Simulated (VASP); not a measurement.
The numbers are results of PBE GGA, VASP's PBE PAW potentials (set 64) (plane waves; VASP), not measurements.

VASP input:

**INCAR**
```
ALGO = Normal
EDIFF = 1E-6
ENCUT = 300
GGA = PE
ISIF = 2
ISMEAR = -1
LASPH = T
LCHARG = F
LMAXMIX = 4
LORBIT = 11
LREAL = Auto
LWAVE = F
NEDOS = 601
NELM = 100
PREC = Accurate
SIGMA = 0.05
SYSTEM = Sb2S3
```

POSCAR:
```
Sb2S3
1
   12.0137020000     0.0000000000     0.0000000000
    0.0000000000     3.9143200000     0.0000000000
    0.0000000000     0.0000000000    11.5728850000
Sb S
8 12
Direct
  0.8573500000   0.7500000000   0.4655800000
  0.1426500000   0.2500000000   0.5344200000
  0.6426500000   0.2500000000   0.9655800000
  0.3573500000   0.7500000000   0.0344200000
  0.9669400000   0.2500000000   0.1730800000
  0.0330600000   0.7500000000   0.8269200000
  0.5330600000   0.7500000000   0.6730800000
  0.4669400000   0.2500000000   0.3269200000
  0.8759300000   0.7500000000   0.0614700000
  0.1240700000   0.2500000000   0.9385300000
  0.6240700000   0.2500000000   0.5614700000
  0.3759300000   0.7500000000   0.4385300000
  0.0485400000   0.7500000000   0.3792300000
  0.9514600000   0.2500000000   0.6207700000
  0.4514600000   0.2500000000   0.8792300000
  0.5485400000   0.7500000000   0.1207700000
  0.3002500000   0.2500000000   0.1885500000
  0.6997500000   0.7500000000   0.8114500000
  0.1997500000   0.7500000000   0.6885500000
  0.8002500000   0.2500000000   0.3114500000
```

### KPOINTS
```
kpoints
0
Gamma
2 5 2
0 0 0
```

POTCAR, in this order: Sb S (PBE.64 set). Program: vasp_std.

Gaps are read on the run's mesh, which can miss a band edge. The pressure is uncorrected for Pulay stress, which at this low cutoff can make it too negative, so it doesn't show by itself that the cell is stretched. Unless said otherwise, spin-orbit coupling is left out, though it shifts the bands of the heavy elements here.

**Question.** What does the run give for the energy per atom (σ→0), pressure, band gap (on the k-mesh)?

**Answer.** 
```yaml
energy per atom (σ→0): -4382 meV/atom
band gap (on the k-mesh): 1.32 eV
pressure: -2.03 GPa
```

**OSZICAR**
```
...
DAV:  10    -0.876477679393E+02   -0.91888E-03   -0.45210E-03  1848   0.216E-01    0.182E-01
DAV:  11    -0.876483959092E+02   -0.62797E-03   -0.71056E-04  2040   0.986E-02    0.848E-02
DAV:  12    -0.876485895413E+02   -0.19363E-03   -0.17832E-04  1848   0.454E-02    0.320E-02
DAV:  13    -0.876486693003E+02   -0.79759E-04   -0.89168E-05  1880   0.307E-02    0.157E-02
DAV:  14    -0.876486758157E+02   -0.65154E-05   -0.95552E-06  1944   0.943E-03    0.112E-02
DAV:  15    -0.876486798175E+02   -0.40018E-05   -0.45940E-06  1680   0.668E-03    0.416E-03
DAV:  16    -0.876486799013E+02   -0.83804E-07   -0.48459E-07  1200   0.239E-03
   1 F= -.87648680E+02 E0= -.87648679E+02  d E =-.101363E-05
```

The structure comes from a computed database's Sb2S3 entry, in the orthorhombic stibnite structure (Pnma). The cell was not relaxed at this level. The run is one of a series of settings (NEDOS = 601, KPOINTS 2×5×2 Γ-centred mesh against the base run), some of them coarse on purpose.
